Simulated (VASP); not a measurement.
Calculation: PBE GGA, VASP's PBE PAW potentials (set 64) (plane waves; VASP).

VASP ran on this input.

**KPOINTS**
```
Automatic mesh
0
Gamma
14 14 1
0 0 0
```

### POSCAR
```
Be(001) slab
1.0
  2.2668380689   0.0000000000   0.0000000000
 -1.1334190344   1.9631391810   0.0000000000
  0.0000000000   0.0000000000  25.5797545120
Be
6
Cartesian
  1.1334201679   0.6543790726  10.0722976197
 -0.0000011334   1.3087601084   8.2031560192
  1.1334201679   0.6543790726  13.6971931131
 -0.0000011334   1.3087601084  11.8825613989
  1.1334201679   0.6543790726  17.3765984928
 -0.0000011334   1.3087601084  15.5074568923
```

INCAR:
```
ALGO  =  Normal
DIPOL  =  0.5 0.5 0.5
EDIFF  =  1E-6
ENCUT  =  400
GGA  =  PE
IDIPOL  =  3
ISMEAR  =  1
LASPH  =  .TRUE.
LCHARG  =  .FALSE.
LDIPOL  =  .TRUE.
LORBIT  =  11
LREAL  =  .FALSE.
LVHAR  =  .TRUE.
LWAVE  =  .FALSE.
NELM  =  100
NELMIN  =  4
PREC  =  Normal
SIGMA  =  0.1
SYSTEM  =  Be(001) slab
```

POTCAR, in this order: Be (PBE.64 set). Program: vasp_std. Read from the step before: WAVECAR.

Q: Estimate the energy per atom (σ→0), band gap (on the k-mesh).

A: 
The energy per atom (σ→0) is -3.605 eV/atom and the band gap (on the k-mesh) comes out as none (metal, semimetal or under 0.01 eV).

### OSZICAR
```
       N       E                     dE             d eps       ncg     rms          rms(c)
DAV:   1    -0.216304622151E+02   -0.21630E+02   -0.21657E-05   520   0.161E-02    0.237E-03
DAV:   2    -0.216304606136E+02    0.16015E-05   -0.78386E-06   602   0.128E-02    0.133E-03
DAV:   3    -0.216304603852E+02    0.22847E-06   -0.79656E-07   328   0.573E-03    0.729E-04
DAV:   4    -0.216304601558E+02    0.22942E-06   -0.21492E-07   296   0.252E-03
   1 F= -.21630460E+02 E0= -.21630867E+02  d E =0.122201E-02
```

The cell is a thin slab with vacuum, built from Be (hcp): (001) face.
